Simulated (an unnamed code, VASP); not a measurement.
## Ga4As3P (random alloy of the zinc-blende GaP-GaAs line, x = 0.75): VASP beside the unnamed code

Wanted: the spread between two codes on one cell, functional and k mesh. The cell is taken from a series of runs on this material, whose earlier steps may have relaxed, scaled, displaced or heated it; both programs get it as it stands.

Calculated with the unnamed code; plane waves, with VASP 6.6.1 beside it; single point at PBE.

## (1) The structure

The cell holds 64 atoms: 32 Ga, 8 P and 24 As. Its edges and angles: a = 11.375 Å, b = 11.376 Å, c = 11.374 Å, α = 90.0°, β = 90.0°, γ = 90.0°. It derives from GaP (zinc-blende GaP-GaAs), repeated 2×2×2. Zinc-blende GaP-GaAs: 64 atoms, 24 of 32 P sites given to As at random, cell and internal coordinates interpolated linearly between the end members (Vegard's rule); (so at first; earlier steps may have moved the atoms), displaced by a Gaussian of 0.02 A. Lattice constants are starting values near those of PBE.

## (2) VASP: single point, PBE

With cell and atoms fixed, the geometry can't cause a difference; cores, projectors, grids and the points listed under the comparison can.

Lines of VASP's logs that name or quote its potential files are left out.

INCAR reads:

```
SYSTEM = Ga4As3P
PREC = Accurate
ENCUT = 400
EDIFF = 1E-05
NELM = 100
ISMEAR = -1
SIGMA = 0.025
LREAL = Auto
ALGO = Fast
GGA = PE
NBANDS = 336
LORBIT = 11
LWAVE = .FALSE.
LCHARG = .FALSE.
NCORE = 8
ISIF = 2
```

POSCAR reads:

```
Ga4As3P
1.0
   11.3747500000     -0.0000800000     -0.0007500000
   -0.0000800000     11.3758500000     -0.0000900000
   -0.0007500000     -0.0000900000     11.3742800000
Ga P As
32 8 24
Direct
    0.0039100000      0.0030700000      0.0038300000
    0.0033500000      0.2465300000      0.2463800000
    0.2444600000      0.9995700000      0.2497000000
    0.2536100000      0.2473500000      0.0034600000
    0.0070800000      0.0002400000      0.5006400000
    0.0045600000      0.2468900000      0.7469300000
    0.2506700000      0.0071000000      0.7502000000
    0.2474000000      0.2468100000      0.5036400000
    0.0007900000      0.4996200000      0.0001900000
    0.0039900000      0.7537800000      0.2535500000
    0.2540700000      0.4965400000      0.2465700000
    0.2541200000      0.7478800000      0.9973600000
    0.0002800000      0.5002700000      0.4989600000
    0.9998900000      0.7513700000      0.7504400000
    0.2539200000      0.5031400000      0.7542000000
    0.2476900000      0.7543700000      0.4958800000
    0.4954900000      0.0032900000      0.9968700000
    0.4956500000      0.2534800000      0.2464000000
    0.7467300000      0.9973500000      0.2532100000
    0.7500100000      0.2503600000      0.9999500000
    0.5025500000      0.9963900000      0.4959200000
    0.4961800000      0.2470600000      0.7542100000
    0.7505300000      0.9990600000      0.7504800000
    0.7503700000      0.2499800000      0.4988600000
    0.4964600000      0.5032600000      0.0037600000
    0.5059600000      0.7509800000      0.2494100000
    0.7470900000      0.5037200000      0.2461800000
    0.7465800000      0.7474400000      0.0040400000
    0.4990800000      0.4997900000      0.5003600000
    0.4956900000      0.7470000000      0.7534300000
    0.7494300000      0.4997000000      0.7501600000
    0.7469400000      0.7539200000      0.4971700000
    0.1275600000      0.1250000000      0.1250300000
    0.3749400000      0.3751600000      0.1229900000
    0.1264400000      0.1242000000      0.6251900000
    0.3729500000      0.1261700000      0.8762900000
    0.1255000000      0.8774300000      0.3749100000
    0.3758800000      0.6243900000      0.8774000000
    0.6228900000      0.6254300000      0.1250400000
    0.6248200000      0.8743700000      0.3738500000
    0.1264500000      0.3731900000      0.3738500000
    0.3733000000      0.1243100000      0.3739900000
    0.1281100000      0.3732300000      0.8761500000
    0.3740500000      0.3741700000      0.6270900000
    0.1272300000      0.6255000000      0.1252300000
    0.3759900000      0.6263400000      0.3729300000
    0.3751500000      0.8754800000      0.1254100000
    0.1265700000      0.6263000000      0.6250100000
    0.1274700000      0.8771900000      0.8752700000
    0.3740900000      0.8763900000      0.6251600000
    0.6229300000      0.1251100000      0.1249700000
    0.6238700000      0.3759800000      0.3728100000
    0.8773000000      0.1230800000      0.3748000000
    0.8752400000      0.3750300000      0.1252500000
    0.6238800000      0.1241700000      0.6250100000
    0.6219400000      0.3761800000      0.8771700000
    0.8772400000      0.1250300000      0.8752200000
    0.8762100000      0.3742000000      0.6250100000
    0.8741900000      0.6271800000      0.3738900000
    0.8753000000      0.8753600000      0.1268500000
    0.6237700000      0.6263300000      0.6251300000
    0.6228200000      0.8742700000      0.8762100000
    0.8742000000      0.6253500000      0.8761900000
    0.8761900000      0.8762300000      0.6231200000
```

KPOINTS reads:

```
Automatic mesh
0
Gamma
1 1 1
0 0 0
```

Potentials, in the order of the species: Ga_d, P and As (PBE family, release 64).

On the command line:

```
> mpirun -np 8 vasp_gam
```

Numbers of over 12 decimals in the logs are rounded to 6 here.

What it wrote:

```text
[banner, memory and clock lines left out]
running    8 mpi-ranks, on    1 nodes
[...]
|                                                                             |
|           W    W    AA    RRRRR   N    N  II  N    N   GGGG   !!!           |
|           W    W   A  A   R    R  NN   N  II  NN   N  G    G  !!!           |
|           W    W  A    A  R    R  N N  N  II  N N  N  G       !!!           |
|           W WW W  AAAAAA  RRRRR   N  N N  II  N  N N  G  GGG   !            |
|           WW  WW  A    A  R   R   N   NN  II  N   NN  G    G                |
|           W    W  A    A  R    R  N    N  II  N    N   GGGG   !!!           |
|                                                                             |
|     For optimal performance we recommend to set                             |
|       NCORE = 2 up to number-of-cores-per-socket                            |
|     NCORE specifies how many cores store one orbital (NPAR=cpu/NCORE).      |
|     This setting can greatly improve the performance of VASP for DFT.       |
|     The default, NCORE=1 might be grossly inefficient on modern             |
|     multi-core architectures or massively parallel machines. Do your        |
|     Unfortunately you need to use the default for GW and RPA                |
|     calculations (for HF NCORE is supported but not extensively tested      |
|     yet).                                                                   |
|                                                                             |

 LDA part: xc-table for (Slater+PW92), standard interpolation
 POSCAR, INCAR and KPOINTS ok, starting setup
[...]
entering main loop
       N       E                     dE             d eps       ncg     rms          rms(c)
DAV:   1     0.888029883140E+04    0.88803E+04   -0.20592E+05   736   0.244E+03
DAV:   2     0.217158360632E+04   -0.67087E+04   -0.64822E+04   672   0.703E+02
DAV:   3     0.322775386030E+02   -0.21393E+04   -0.20262E+04   864   0.242E+02
DAV:   4    -0.254134965999E+03   -0.28641E+03   -0.27506E+03   840   0.852E+01
[...]
RMM:  15    -0.265349634329E+03   -0.34847E-04   -0.44802E-04   854   0.337E-02    0.619E-02
RMM:  16    -0.265349560661E+03    0.73669E-04   -0.26907E-04   714   0.228E-02    0.239E-02
RMM:  17    -0.265349562858E+03   -0.21974E-05   -0.90354E-05   651   0.130E-02
   1 F= -.26534956E+03 E0= -.26534948E+03  d E =-.173960E-03
```

From OUTCAR (step 2):

```text
  Total       -0.7816536     -0.8665671     -0.8316275      0.0031384      0.0096605      0.0482921
  in kB       -0.8508936     -0.9433290     -0.9052943      0.0034164      0.0105163      0.0525698
  external PRESSURE =      -0.8998390 kB  Pullay stress =       0.0000000 kB

 POSITION                                       TOTAL-FORCE (eV/Angst)
 -----------------------------------------------------------------------------------
      0.04447      0.03492      0.04356         0.004923      0.002794      0.006943
      0.03790      2.80447      2.80237         0.010288     -0.009770     -0.008290
      2.78040     11.37092      2.83988        -0.012948      0.006712      0.001472
      2.88473      2.81380      0.03914         0.013169     -0.011402      0.008608
      0.08016      0.00268      5.69441         0.017133      0.002505     -0.013168
      0.05129      2.80852      8.49577         0.011023     -0.011299     -0.009855
      2.85075      0.08068      8.53280        -0.003487      0.012386     -0.003702
      2.81372      2.80761      5.72833        -0.006832     -0.013988      0.009995
      0.00895      5.68360      0.00212         0.004782     -0.000181     -0.002761
      0.04513      8.57487      2.88388         0.012418      0.016973      0.003789
      2.88976      5.64852      2.80432         0.010977     -0.012493     -0.013776
      2.88974      8.50766     11.34399         0.010936     -0.017476     -0.015066
      0.00277      5.69095      5.67527         0.002469      0.001599      0.000184
     11.37288      8.54732      8.53490         0.005558     -0.004264     -0.000950
[...]
-----------------------------------------------------------------------------------
    total drift:                               -0.013554      0.011209      0.009388

  FREE ENERGIE OF THE ION-ELECTRON SYSTEM (eV)
  ---------------------------------------------------
  free  energy   TOTEN  =      -265.3495628583 eV

  energy  without entropy=     -265.3493888981  energy(sigma->0) =     -265.34947588

[... 2 further parts left out ...]
```

The run ends at a pressure of -0.09 GPa, with forces up to 0.026 eV/Å.

[end of part 1 of 2]

[Lines on the potential files, build, host, timing and source positions are cut from VASP's logs without a mark.]

[Logs are printed without paths, hosts, clocks, repeated set-up lines and the standing remarks that a program may print on its own settings, such as how far it seeks lower states.]

[Hosts, paths, dates, database ids (printed as entryN), source tags and the programs' standing remarks are cut or masked in the printed files.]
